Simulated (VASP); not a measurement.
All values below come from PBEsol GGA, VASP's PBE PAW potentials (set 64) (plane waves; VASP 6.6.1).

A VASP calculation is set up with these files.

INCAR:
```
# general
SYSTEM =TaN
PREC   =Accurate
ENCUT  =520
LREAL  =.FALSE.
LASPH  =.TRUE.
ICHARG =11

# electronic loop
EDIFF  =1E-7
NELM   =100
ALGO   =Normal
LMAXMIX=6

# smearing
ISMEAR =0
SIGMA  =0.05

# functional
GGA    =PS

# output
LWAVE  =.FALSE.
LCHARG =.FALSE.
LORBIT =11
```

**POSCAR**
```
TaN
1
    0.0000000000     2.3589068479     2.3589068479
    2.3589068479     0.0000000000     2.3589068479
    2.3589068479     2.3589068479    -0.0000000000
Ta N
1 1
Direct
  0.0000000000   0.0000000000   0.0000000000
  0.2500000000   0.2500000000   0.2500000000
```

### KPOINTS
```
k-points along high-symmetry lines
15
Line-mode
Reciprocal
  0.000000   0.000000   0.000000 ! GAMMA
 -0.500000  -0.500000   0.000000 ! X

 -0.500000  -0.500000   0.000000 ! X
 -0.375000  -0.375000   0.250000 ! U

 -0.375000   0.000000   0.375000 ! K
  0.000000   0.000000   0.000000 ! GAMMA

  0.000000   0.000000   0.000000 ! GAMMA
 -0.000000  -0.000000   0.500000 ! L

 -0.000000  -0.000000   0.500000 ! L
 -0.500000  -0.250000   0.250000 ! W

 -0.500000  -0.250000   0.250000 ! W
 -0.500000  -0.500000   0.000000 ! X
```

POTCAR, in this order: Ta_pv N (PBE.64 set). Program: vasp_std. Read from the step before: CHGCAR.

Output of the run:

OSZICAR:
```
       N       E                     dE             d eps       ncg     rms          rms(c)
DAV:   1     0.953216729254E+02    0.95322E+02   -0.91088E+03  2160   0.134E+03
DAV:   2    -0.190174656559E+02   -0.11434E+03   -0.10891E+03  2620   0.327E+02
DAV:   3    -0.228411023936E+02   -0.38236E+01   -0.37467E+01  2572   0.576E+01
DAV:   4    -0.228886656719E+02   -0.47563E-01   -0.47401E-01  2404   0.651E+00
DAV:   5    -0.228894301445E+02   -0.76447E-03   -0.76397E-03  2648   0.664E-01
DAV:   6    -0.228894498569E+02   -0.19712E-04   -0.19710E-04  2504   0.930E-02
DAV:   7    -0.228894504830E+02   -0.62613E-06   -0.62618E-06  2704   0.131E-02
DAV:   8    -0.228894505010E+02   -0.17985E-07   -0.18175E-07  2100   0.203E-03
   1 F= -.22889451E+02 E0= -.22888650E+02  d E =-.160127E-02
```

### OUTCAR
```
 val. band max:        6.9557086040   @ k =  -0.0804   0.0000   0.0804

 cond. band min:       6.9996035776   @ k =  -0.2411   0.0000   0.2411



 k-point     1 :       0.0000    0.0000    0.0000
  band No.  band energies     occupation
      1     -28.6389      2.00000
      2     -28.6389      2.00000
      3     -28.6389      2.00000
      4     -10.7308      2.00000
      5      -0.1971      2.00000
      6      -0.1971      2.00000
      7      -0.1971      2.00000
      8       5.7970      2.00000
      9       7.3732      0.00000
     10       7.3732      0.00000
     11      12.7408      0.00000
     12      12.7408      0.00000

 k-point     2 :      -0.0357   -0.0357    0.0000
  band No.  band energies     occupation
      1     -28.6453      2.00000
      2     -28.6410      2.00000
      3     -28.6410      2.00000
      4     -10.7070      2.00000
      5      -0.2445      2.00000
      6      -0.1767      2.00000
      7      -0.1767      2.00000
      8       5.8939      2.00000
      9       7.2986      0.00000
     10       7.3918      0.00000
     11      12.7460      0.00000
     12      12.7515      0.00000

 k-point     3 :      -0.0714   -0.0714    0.0000
  band No.  band energies     occupation
      1     -28.6641      2.00000
      2     -28.6472      2.00000
      3     -28.6472      2.00000
      4     -10.6367      2.00000
      5      -0.3753      2.00000
      6      -0.1157      2.00000
      7      -0.1157      2.00000
      8       6.1695      2.00000
      9       7.0895      0.00168
     10       7.4470      0.00000
     11      12.7566      0.00000
     12      12.7728      0.00000

 k-point     4 :      -0.1071   -0.1071    0.0000
  band No.  band energies     occupation
      1     -28.6942      2.00000
      2     -28.6572      2.00000
      3     -28.6572      2.00000
      4     -10.5245      2.00000
      5      -0.5621      2.00000
      6      -0.0153      2.00000
      7      -0.0153      2.00000
...
```

The density is held fixed in this step, so its total energy and stress have no physical meaning. Unless said otherwise, spin-orbit coupling is left out, though it shifts the bands of the heavy elements here. This cell is a metal: the "val. band max" and "cond. band min" in the output are only the sampled levels just below and above the Fermi level, not the edges of a gap.

The structure was generated: TaN was put into the zinc blende type (F-43m), which need not be its known phase. It was relaxed first, which changed the volume by -39 %.
